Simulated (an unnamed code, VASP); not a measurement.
# P (blue phosphorene bilayer, AB) in two plane-wave programs, part 2 of 2

Aim: how closely do two programs agree when they are given the same cell, functional and k mesh? Of the first pair: The structure shown is the start of the unnamed-code relaxation below; VASP solves that cell, so the two are compared at the walk's first step.

VASP 6.6.1 and the unnamed code.

So far: Starting point; the unnamed code: relaxation, PBE with D3(BJ); VASP: single point, PBE with D3(BJ), start cell, pair 1.

## 3. VASP: single point, PBE with D3(BJ), start cell, pair 1 (continued)

Level of this step: PBE with D3(BJ); plane waves and PAW (P) (VASP).

Numbers of over 12 decimals in the logs are rounded to 6 here.

From OUTCAR (step 3):

```text
ion  position               nearest neighbor table
   1  0.667  0.333  0.256-   2 2.26   2 2.26   2 2.26
   2  0.333  0.667  0.291-   1 2.26   1 2.26   1 2.26
   3  1.000  1.000  0.382-   4 2.26   4 2.26   4 2.26
   4  0.667  0.333  0.418-   3 2.26   3 2.26   3 2.26

  LATTYP: Found a hexagonal cell.
 ALAT       =     3.2800000000
 C/A-ratio  =    10.7195121951

 Subroutine GETGRP returns: Found 12 space group operations
 (whereof  6 operations were pure point group operations)

The static configuration has the point symmetry C_3v.
 The point group associated with its full space group is D_3d.

 Found     19 irreducible k-points:

   k-points           NKPTS =     19   k-points in BZ     NKDIM =     19   number of bands    NBANDS=     16

   dimension x,y,z NGX =    24 NGY =   24 NGZ =  240
   dimension x,y,z NGXF=    48 NGYF=   48 NGZF=  480

   ENCUT  =  400.0 eV  29.40 Ry    5.42 a.u.   5.35  5.35 57.34*2*pi/ulx,y,z

   NELECT =      20.0000    total number of electrons

 k-points in reciprocal lattice and weights: Automatic mesh
   0.00000000  0.00000000  0.00000000       0.007
   0.08333333  0.00000000  0.00000000       0.042
   0.16666667  0.00000000  0.00000000       0.042
   0.25000000  0.00000000  0.00000000       0.042
   0.33333333  0.00000000  0.00000000       0.042
   0.41666667  0.00000000  0.00000000       0.042
   0.50000000  0.00000000  0.00000000       0.021
   0.08333333  0.08333333  0.00000000       0.042
   0.16666667  0.08333333  0.00000000       0.083
[...]
0.33333333  0.25000000  0.00000000       0.083
   0.33333333  0.33333333  0.00000000       0.014

 dipolmoment           0.000000      0.000000      0.000001 electrons x Angstroem

 average (electrostatic) potential at core
       1 -91.5880       2 -91.5873       3 -91.5873       4 -91.5880

 E-fermi :  -2.2918

 k-point     1 :       0.0000    0.0000    0.0000
  band No.  band energies     occupation
    ...
      6      -3.6452      2.00000
      7      -3.6452      2.00000
      8      -3.6398      2.00000
      9      -3.6398      2.00000
     10      -2.9429      2.00000
     11       0.2597      0.00000
     12       0.3157      0.00000
     13       0.3157      0.00000
     14       0.3649      0.00000
     15       0.4463      0.00000
    ...

 k-point     2 :       0.0833    0.0000    0.0000
  band No.  band energies     occupation
    ...
      6      -4.5216      2.00000
      7      -4.4550      2.00000
      8      -3.9064      2.00000
      9      -3.8748      2.00000
     10      -2.8972      1.99999
     11       0.0103      0.00000
     12       0.1362      0.00000
     13       0.6267      0.00000
     14       0.7653      0.00000
     15       1.1191      0.00000
    ...

 k-point     3 :       0.1667    0.0000    0.0000
  band No.  band energies     occupation
    ...
      6      -6.0607      2.00000
      7      -4.4506      2.00000
      8      -4.4022      2.00000
      9      -4.3446      2.00000
     10      -2.8549      1.99997
     11      -0.6126      0.00000
     12      -0.5443      0.00000
     13       1.2357      0.00000
     14       1.4196      0.00000
     15       2.0491      0.00000
    ...

 Edisp (eV)   -1.06655

  Total      -0.77474    -0.77474    -0.26786    -0.00000     0.00000     0.00000
  in kB      -3.78912    -3.78912    -1.31006    -0.00000     0.00000     0.00000
  external pressure =       -2.96 kB  Pullay stress =        0.00 kB

  energy-cutoff  :      400.00
  volume of cell :      327.59
      direct lattice vectors                 reciprocal lattice vectors
     3.280000000  0.000000000  0.000000000     0.304878049  0.176021444  0.000000000
    -1.640000000  2.840563000  0.000000000     0.000000000  0.352042887  0.000000000
     0.000000000  0.000000000 35.160000000     0.000000000  0.000000000  0.028441411

 POSITION                                       TOTAL-FORCE (eV/Angst)
 -----------------------------------------------------------------------------------
      1.64000      0.94685      9.00000         0.000000      0.000000      0.128472
      0.00000      1.89371     10.24000         0.000000     -0.000000     -0.146553
      1.64000      2.84056     13.44000        -0.000000     -0.000000      0.146553
      1.64000      0.94685     14.68000        -0.000000     -0.000000     -0.128472
 -----------------------------------------------------------------------------------
    total drift:                               -0.000000      0.000287     -0.000022

  FREE ENERGIE OF THE ION-ELECTRON SYSTEM (eV)
  ---------------------------------------------------
  free  energy   TOTEN  =       -22.4562527610 eV

  energy  without entropy=      -22.4562477431  energy(sigma->0) =      -22.45625025

 vacuum level on the upper side and lower side of the slab         2.650         2.650

 total charge
# of ion       s       p       d       tot
------------------------------------------
    1        1.096   1.354   0.000   2.451
    2        1.099   1.353   0.000   2.453
    3        1.099   1.353   0.000   2.453
    4        1.096   1.354   0.000   2.451
--------------------------------------------------
tot          4.391   5.416   0.000   9.807

[... 3 further parts left out ...]
```

## 4. Comparison

Known differences besides the potentials themselves: the unnamed code cuts the interaction across the vacuum, VASP repeats the sheet with a dipole correction (LDIPOL); the cutoff is 420 eV in the unnamed code and 400 eV in VASP. Total energies have different zeros and are not compared.

Forces (eV/Å; atoms numbered as in POSCAR):

```
atom       unnamed x, y, z          VASP x, y, z
  P1   0.000, 0.000, 0.045   0.000, 0.000, 0.128
  P2  0.000, 0.000, -0.061  0.000, 0.000, -0.147
  P3   0.000, 0.000, 0.061   0.000, 0.000, 0.147
  P4  0.000, 0.000, -0.045  0.000, 0.000, -0.128
```

The forces differ by 49 meV/Å r.m.s., which is 61.5 % of the r.m.s. force of 0.080 eV/Å (both taken over all components). Where the cell holds vacuum, a pressure given here is an average over it and none of the material.

## 5. The unnamed code: relaxation, PBE with D3(BJ)

This run makes the geometry at which the two programs are then compared.

The structure compared here is the end of the unnamed-code relaxation.

This is the run of step 2 again, met here at its other cell.

## 6. VASP: single point, PBE with D3(BJ), relaxed cell, pair 2

The same cell, functional, mesh and smearing now go to VASP, with its own data sets.

INCAR

```
SYSTEM = P
PREC = Accurate
ENCUT = 400
EDIFF = 1E-06
NELM = 120
ISMEAR = -1
SIGMA = 0.05
LREAL = .FALSE.
ALGO = Normal
GGA = PE
IVDW = 12
NBANDS = 16
LORBIT = 11
LWAVE = .FALSE.
LCHARG = .FALSE.
ISIF = 2
LDIPOL = .TRUE.
IDIPOL = 3
DIPOL = 0.5 0.5 0.337
LVHAR = .TRUE.
LASPH = .TRUE.
GGA_COMPAT = .FALSE.
EFERMI = MIDGAP
NELMDL = -8
```

POSCAR

```
P
1.0
    3.2572614148      0.0000000000      0.0000000000
   -1.6286307074      2.8208711320      0.0000000000
    0.0000000000      0.0000000000     35.1599999969
P
4
Direct
    0.6666666667      0.3333333333      0.2539320627
    0.3333333334      0.6666666666      0.2892808898
    0.0000000000      1.0000000000      0.3842117155
    0.6666666667      0.3333333333      0.4195605426
```

KPOINTS

```
Automatic mesh
0
Gamma
12 12 1
0 0 0
```

Potentials, in the order of the species: P (PBE family, release 64).

On the command line:

```sh
> mpirun -np 1 vasp_std
```

The log of the run:

```text
[... set-up lines as in an earlier step ...]
 entering main loop
       N       E                     dE             d eps       ncg     rms          rms(c)
DAV:   1     0.125020054322E+03    0.12502E+03   -0.56349E+03   608   0.712E+02
DAV:   2    -0.812904709586E+01   -0.13315E+03   -0.12469E+03   952   0.147E+02
DAV:   3    -0.213417380727E+02   -0.13213E+02   -0.13157E+02   848   0.573E+01
DAV:   4    -0.215882078879E+02   -0.24647E+00   -0.24611E+00   928   0.989E+00
[...]
DAV:  22    -0.214029369714E+02   -0.29838E-05   -0.34600E-08   512   0.752E-04    0.549E-04
DAV:  23    -0.214029387330E+02   -0.17615E-05   -0.48436E-08   536   0.545E-04    0.259E-04
DAV:  24    -0.214029392669E+02   -0.53390E-06   -0.65542E-09   488   0.256E-04
   1 F= -.22463454E+02 E0= -.22463454E+02  d E =-.101749E-05
```

From OUTCAR (step 6):

```text
 Edisp (eV)   -1.06052

  Total      -0.16848    -0.16848    -0.22098     0.00000     0.00000    -0.00000
  in kB      -0.83556    -0.83556    -1.09590     0.00000     0.00000    -0.00000
  external pressure =       -0.92 kB  Pullay stress =        0.00 kB

 POSITION                                       TOTAL-FORCE (eV/Angst)
 -----------------------------------------------------------------------------------
      1.62863      0.94029      8.92825         0.000000     -0.000000      0.085923
      0.00000      1.88058     10.17112         0.000000     -0.000000     -0.085984
      0.00000      0.00000     13.50888         0.000000     -0.000000      0.085984
      1.62863      0.94029     14.75175        -0.000000      0.000000     -0.085923
 -----------------------------------------------------------------------------------
    total drift:                               -0.000000      0.000000      0.000037

  FREE ENERGIE OF THE ION-ELECTRON SYSTEM (eV)
  ---------------------------------------------------
  free  energy   TOTEN  =       -22.4634544565 eV

  energy  without entropy=      -22.4634534390  energy(sigma->0) =      -22.46345395

[... 1 part as in an earlier step ...]

[... 2 further parts left out ...]
[key lines of the parts left out:]
E-fermi :  -2.3050
```

## 7. Differences

Compared:

```
              quantity  unnamed  VASP  difference
gap on the k mesh (eV)   1.213  1.254      -0.041
```

Forces (eV/Å; atoms numbered as in POSCAR):

```
atom       unnamed x, y, z          VASP x, y, z
  P1  0.000, 0.000, -0.002   0.000, 0.000, 0.086
  P2   0.000, 0.000, 0.003  0.000, 0.000, -0.086
  P3  0.000, 0.000, -0.003   0.000, 0.000, 0.086
  P4   0.000, 0.000, 0.002  0.000, 0.000, -0.086
```

The forces differ by 51 meV/Å r.m.s., where the r.m.s. force is 0.001 eV/Å in the unnamed code and 0.050 eV/Å in VASP: the atoms lie near their places of rest in the unnamed code, so a percentage would say little (all taken over all components). A gap on the mesh is an upper bound, since the band edges may lie between its points. Where the cell holds vacuum, a pressure given here is an average over it and none of the material.

## 8. Outcome

```
r.m.s. force difference (single point, PBE with D3(BJ), start cell, pair 1)           : 49 meV/Å
r.m.s. force difference (single point, PBE with D3(BJ), relaxed cell, pair 2)         : 51 meV/Å
difference in gap on the k mesh (single point, PBE with D3(BJ), relaxed cell, pair 2) : -0.041 eV
```

In words: The r.m.s. force difference is 51 meV/Å (single point, PBE with D3(BJ), relaxed cell, pair 2), beyond the 12 meV/Å picked in this series as the mark of a large difference. What causes the difference of the single point, PBE with D3(BJ), start cell, pair 1 pair stays open here. What causes the difference of the single point, PBE with D3(BJ), relaxed cell, pair 2 pair stays open here. Such differences can come from data sets, numerical settings and the points named under the comparisons, not from the functional's error against experiment.

[Lines on the potential files, build, host, timing and source positions are cut from VASP's logs without a mark.]

[Logs are printed without paths, hosts, clocks, repeated set-up lines and the standing remarks that a program may print on its own settings, such as how far it seeks lower states.]

[Hosts, paths, dates, database ids (printed as entryN), source tags and the programs' standing remarks are cut or masked in the printed files.]

[VASP runs that did not converge can be left out without a line of their own.]
